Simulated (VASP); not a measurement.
Output of a VASP run:

File OUTCAR:
```
 ion  position               nearest neighbor table
   1  0.500  0.500  0.312-   2 3.52   2 3.52   2 3.52   2 3.52   4 3.52   4 3.52   3 3.66   3 3.66
  LATTYP: Found a simple orthorhombic cell.
 ALAT       =     3.6569275299
 B/A-ratio  =     1.5433218908
 C/A-ratio  =     8.4397161643
 Subroutine PRICEL returns:
 Original cell was already a primitive cell.
 Subroutine GETGRP returns: Found  8 space group operations
The static configuration has the point symmetry C_2v.
 The point group associated with its full space group is D_2h.
The dynamic configuration has the point symmetry C_2v.
 Subroutine INISYM returns: Found  8 space group operations
 Subroutine IBZKPT returns following result:
 Found     15 irreducible k-points:

 Following reciprocal coordinates:
            Coordinates               Weight
  0.000000  0.000000  0.000000      1.000000
  0.125000  0.000000  0.000000      2.000000
  0.250000  0.000000  0.000000      2.000000
  0.375000  0.000000  0.000000      2.000000
  0.500000  0.000000  0.000000      1.000000
  0.000000  0.200000  0.000000      2.000000
  0.125000  0.200000  0.000000      4.000000
  0.250000  0.200000  0.000000      4.000000
  0.375000  0.200000  0.000000      4.000000
  0.500000  0.200000  0.000000      2.000000
  0.000000  0.400000  0.000000      2.000000
  0.125000  0.400000  0.000000      4.000000
  0.250000  0.400000  0.000000      4.000000
  0.375000  0.400000  0.000000      4.000000
  0.500000  0.400000  0.000000      2.000000
   k-points           NKPTS =     15   k-points in BZ     NKDIM =     15   number of bands    NBANDS=     66
   number of dos      NEDOS =    301   number of ions     NIONS =     10
   total plane-waves  NPLWV =  80640
   dimension x,y,z NGX =    18 NGY =   28 NGZ =  160
   dimension x,y,z NGXF=    36 NGYF=   56 NGZF=  320
   ions per type =              10
   PREC   = normal    normal or accurate (medium, high low for compatibility)
   ISTART =      0    job   : 0-new  1-cont  2-samecut
   ICHARG =      2    charge: 1-file 2-atom 10-const
   ISPIN  =      1    spin polarized calculation?
   LNONCOLLINEAR =      F non collinear calculations
   LSORBIT =      F    spin-orbit coupling
   INIWAV =      1    electr: 0-lowe 1-rand  2-diag
   ENCUT  =  400.0 eV  29.40 Ry    5.42 a.u.   5.96  9.20 50.33*2*pi/ulx,y,z
   NELM   =    100;   NELMIN=  4; NELMDL= -5     # of ELM steps
   EDIFF  = 0.1E-04   stopping-criterion for ELM
   LREAL  =      F    real-space projection
   NLSPLINE    = F    spline interpolate recip. space projectors
   LMAXMIX     =    4 max onsite mixed and CHGCAR
   VOSKOWN=      0    Vosko Wilk Nusair interpolation
   EDIFFG = -.3E-01   stopping-criterion for IOM
   NSW    =     50    number of steps for IOM
   NBLOCK =      1;   KBLOCK =     50    inner block; outer block
   IBRION =      2    ionic relax: 0-MD 1-quasi-New 2-CG
   NFREE  =      1    steps in history (QN), initial steepest desc. (CG)
   ISIF   =      2    stress and relaxation
   ISYM   =      2    0-nonsym 1-usesym 2-fastsym
   TEIN   =    0.0    initial temperature
   TEBEG  =    0.0;   TEEND  =   0.0 temperature during run
   SMASS  =  -3.00    Nose mass-parameter (am)
   PSTRESS=    0.0 pullay stress
   NELECT =     110.0000    total number of electrons
   EFERMI =   0.00;   METHOD = LEGACY
   ISMEAR =     1;   SIGMA  =   0.10  broadening in eV -4-tet -1-fermi 0-gaus
   IALGO  =     38    algorithm
   LDIAG  =      T    sub-space diagonalisation (order eigenvalues)
   IMIX   =      4    mixing-type and parameters
     AMIX     =   0.40;   BMIX     =  1.00
     AMIX_MAG =   1.60;   BMIX_MAG =  1.00
     AMIN     =   0.10
   GGA     = PE    functional components
   VOSKOWN =     0    Vosko Wilk Nusair interpolation
   LHFCALC =     F    Hartree Fock is set to
   LHFONE  =     F    Hartree Fock one center treatment
   AEXX    =    0.0000 exact exchange contribution
   IVDW    =     0    specifies the selected vdW correction
   LEPSILON=     F    determine dielectric tensor
...
```

**OSZICAR**
```
...
       N       E                     dE             d eps       ncg     rms          rms(c)
DAV:   1    -0.617819124214E+02    0.67280E-03   -0.71370E-01  2220   0.343E+00    0.236E-01
DAV:   2    -0.617861880754E+02   -0.42757E-02   -0.41963E-02  2392   0.622E-01    0.467E-01
DAV:   3    -0.617860933633E+02    0.94712E-04   -0.13123E-02  3280   0.226E-01    0.495E-01
DAV:   4    -0.617855108085E+02    0.58255E-03   -0.12675E-03  2496   0.922E-02    0.242E-01
DAV:   5    -0.617853584015E+02    0.15241E-03   -0.38795E-04  2608   0.694E-02    0.123E-01
DAV:   6    -0.617853220600E+02    0.36342E-04   -0.17141E-04  2456   0.471E-02    0.350E-02
DAV:   7    -0.617853259879E+02   -0.39280E-05   -0.44742E-05  2110   0.163E-02
   6 F= -.61785326E+02 E0= -.61785638E+02  d E =-.273939E-02
       N       E                     dE             d eps       ncg     rms          rms(c)
DAV:   1    -0.617669529117E+02    0.18369E-01   -0.44284E+00  2220   0.854E+00    0.612E-01
DAV:   2    -0.617961840603E+02   -0.29231E-01   -0.27391E-01  2400   0.158E+00    0.143E+00
DAV:   3    -0.617921767360E+02    0.40073E-02   -0.91390E-02  3280   0.597E-01    0.114E+00
DAV:   4    -0.617893267096E+02    0.28500E-02   -0.67244E-03  2656   0.219E-01    0.609E-01
DAV:   5    -0.617883672967E+02    0.95941E-03   -0.22281E-03  2640   0.160E-01    0.322E-01
DAV:   6    -0.617880891588E+02    0.27814E-03   -0.11678E-03  2614   0.122E-01    0.756E-02
DAV:   7    -0.617881273942E+02   -0.38235E-04   -0.36349E-04  2776   0.448E-02    0.726E-02
DAV:   8    -0.617881116358E+02    0.15758E-04   -0.16955E-04  2222   0.335E-02    0.391E-02
DAV:   9    -0.617881067541E+02    0.48817E-05   -0.40412E-05  1624   0.259E-02
   7 F= -.61788107E+02 E0= -.61789222E+02  d E =-.552016E-02
       N       E                     dE             d eps       ncg     rms          rms(c)
DAV:   1    -0.617864847037E+02    0.16269E-02   -0.61524E-01  2224   0.330E+00    0.299E-01
DAV:   2    -0.617930588097E+02   -0.65741E-02   -0.48303E-02  2448   0.657E-01    0.993E-01
DAV:   3    -0.617898550767E+02    0.32037E-02   -0.28466E-02  3120   0.325E-01    0.437E-01
DAV:   4    -0.617895227211E+02    0.33236E-03   -0.14646E-03  2790   0.930E-02    0.264E-01
DAV:   5    -0.617893839072E+02    0.13881E-03   -0.19108E-04  2520   0.465E-02    0.167E-01
DAV:   6    -0.617892977763E+02    0.86131E-04   -0.71014E-04  2656   0.791E-02    0.612E-02
DAV:   7    -0.617892909182E+02    0.68581E-05   -0.25141E-04  2608   0.389E-02    0.327E-02
DAV:   8    -0.617892877017E+02    0.32164E-05   -0.19864E-05  1550   0.162E-02
   8 F= -.61789288E+02 E0= -.61790845E+02  d E =-.118095E-02
       N       E                     dE             d eps       ncg     rms          rms(c)
DAV:   1    -0.617845581294E+02    0.47328E-02   -0.11698E+00  2220   0.456E+00    0.402E-01
DAV:   2    -0.617965884180E+02   -0.12030E-01   -0.89998E-02  2464   0.901E-01    0.133E+00
DAV:   3    -0.617908659108E+02    0.57225E-02   -0.49991E-02  3224   0.432E-01    0.563E-01
DAV:   4    -0.617902784054E+02    0.58751E-03   -0.26034E-03  2758   0.126E-01    0.324E-01
DAV:   5    -0.617900498819E+02    0.22852E-03   -0.34994E-04  2656   0.644E-02    0.196E-01
DAV:   6    -0.617899231165E+02    0.12677E-03   -0.96091E-04  2656   0.978E-02    0.676E-02
DAV:   7    -0.617899213910E+02    0.17255E-05   -0.40023E-04  2752   0.478E-02    0.489E-02
DAV:   8    -0.617899139196E+02    0.74713E-05   -0.34203E-05  1696   0.203E-02
   9 F= -.61789914E+02 E0= -.61792068E+02  d E =-.180717E-02
```

**OUTCAR**
```
------------------------ aborting loop because EDIFF is reached ----------------------------------------
  FORCE on cell =-STRESS in cart. coord.  units (eV):
  Direction    XX          YY          ZZ          XY          YZ          ZX
  --------------------------------------------------------------------------------------
  Total       -0.9753643     -1.7498253     -0.6154973      0.0000000      0.0000000      0.0000000
  in kB       -2.4532624     -4.4012075     -1.5481153      0.0000000      0.0000000      0.0000000
  external PRESSURE =      -2.8008617 kB  Pullay stress =       0.0000000 kB
  volume of cell :      636.99
      direct lattice vectors                 reciprocal lattice vectors
     3.656927530  0.000000000  0.000000000     0.273453601  0.000000000  0.000000000
     0.000000000  5.643816310  0.000000000     0.000000000  0.177185072  0.000000000
     0.000000000  0.000000000 30.863430386     0.000000000  0.000000000  0.032400805
 POSITION                                       TOTAL-FORCE (eV/Angst)
 -----------------------------------------------------------------------------------
      1.82846      2.82191      9.74633         0.000000      0.000000      0.014993
      0.00000      0.00000      8.61863         0.000000      0.000000      0.019317
      0.00000      2.82191     12.79103         0.000000      0.000000     -0.003937
      1.82846      0.00000     11.64453         0.000000      0.000000      0.014980
      1.82846      2.82191     15.98333         0.000000      0.000000     -0.026058
      0.00000      0.00000     14.88010         0.000000      0.000000      0.026058
      0.00000      2.82191     19.21890         0.000000      0.000000     -0.014980
      1.82846      0.00000     18.07240         0.000000      0.000000      0.003937
      1.82846      2.82191     22.24480         0.000000      0.000000     -0.019317
      0.00000      0.00000     21.11710         0.000000      0.000000     -0.014993
 -----------------------------------------------------------------------------------
    total drift:                                0.000000      0.000000      0.000000
  FREE ENERGIE OF THE ION-ELECTRON SYSTEM (eV)
  ---------------------------------------------------
  free  energy   TOTEN  =       -61.7899139196 eV

  energy  without entropy=      -61.7963773756  energy(sigma->0) =      -61.79206840

 reached required accuracy - stopping structural energy minimisation
```
(Selected blocks of OUTCAR.)

File POSCAR:
```
Y(100) slab
1
    3.6569275299     0.0000000000     0.0000000000
    0.0000000000     5.6438163100     0.0000000000
    0.0000000000     0.0000000000    30.8634303859
Y
10
Direct
  0.5000000000   0.5000000000   0.3118760000
  0.0000000000   0.0000000000   0.2776720000
  0.0000000000   0.5000000000   0.4144890000
  0.5000000000   0.0000000000   0.3802850000
  0.5000000000   0.5000000000   0.5171020000
  0.0000000000   0.0000000000   0.4828980000
  0.0000000000   0.5000000000   0.6197150000
  0.5000000000   0.0000000000   0.5855110000
  0.5000000000   0.5000000000   0.7223280000
  0.0000000000   0.0000000000   0.6881240000
```

Q: Write an INCAR and KPOINTS that could have produced this output.

A: This is not unique; one that fits is the input of the run itself, PBE GGA, plane waves, VASP's PBE PAW potentials (set 64).

### KPOINTS
```
Automatic mesh
0
Gamma
8 5 1
0 0 0
```

INCAR:
```
ALGO  =  Normal
DIPOL  =  0.5 0.5 0.5
EDIFF  =  1E-5
EDIFFG  =  -0.03
ENCUT  =  400
GGA  =  PE
IBRION  =  2
IDIPOL  =  3
ISIF  =  2
ISMEAR  =  1
LASPH  =  .TRUE.
LCHARG  =  .FALSE.
LDIPOL  =  .TRUE.
LMAXMIX  =  4
LREAL  =  .FALSE.
LWAVE  =  .TRUE.
NELM  =  100
NELMIN  =  4
NSW  =  50
PREC  =  Normal
SIGMA  =  0.1
SYSTEM  =  Y(100) slab
```

POTCAR, in this order: Y_sv (PBE.64 set). Program: vasp_std.

The cell is a thin slab with vacuum, built from Y (hcp): (100) face.
